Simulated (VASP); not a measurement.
Elastic constants (GPa) of a crystal from PBEsol GGA, VASP's PBE PAW potentials (set 64) (VASP):

|  | xx | yy | zz | yz | xz | xy |
|---|---|---|---|---|---|---|
| xx | 427.6 | 106.5 | 106.5 | 0.0 | 0.0 | 0.0 |
| yy | 106.5 | 427.6 | 106.5 | 0.0 | 0.0 | 0.0 |
| zz | 106.5 | 106.5 | 427.6 | 0.0 | 0.0 | 0.0 |
| yz | 0.0 | 0.0 | 0.0 | 170.5 | 0.0 | 0.0 |
| xz | 0.0 | 0.0 | 0.0 | 0.0 | 170.5 | 0.0 |
| xy | 0.0 | 0.0 | 0.0 | 0.0 | 0.0 | 170.5 |

Finite-difference elastic constants of metals are sensitive to mesh and smearing; shear constants can be off by tens of GPa.

Q: Work out the Voigt, Reuss and Hill moduli, Young's modulus and Poisson's ratio.

A: All eigenvalues are positive (smallest 170.5 GPa), so the crystal is stable. K_V = (C11+C22+C33+2(C12+C13+C23))/9 = (1282.8 + 2×319.5)/9 = 213.5 GPa; G_V = (1282.8 − 319.5 + 3×511.5)/15 = 166.5 GPa. From the compliances, K_R = 213.5 GPa and G_R = 166.4 GPa. Hill: K = 213.5 GPa, G = 166.4 GPa, E = 9KG/(3K+G) = 396.4 GPa, ν = (3K−2G)/(2(3K+G)) = 0.191. K/G = 1.28, below Pugh's 1.75; universal anisotropy A^U = 0.00.

Q: With a density of 4.38 g/cm³, what are the mean sound speeds?

A: v_l = √((K+4G/3)/ρ) = 9.97 km/s and v_t = √(G/ρ) = 6.17 km/s. The crystal is ScN (rock salt), cubic.

The compound is ScN in the rock salt structure. It was relaxed first.
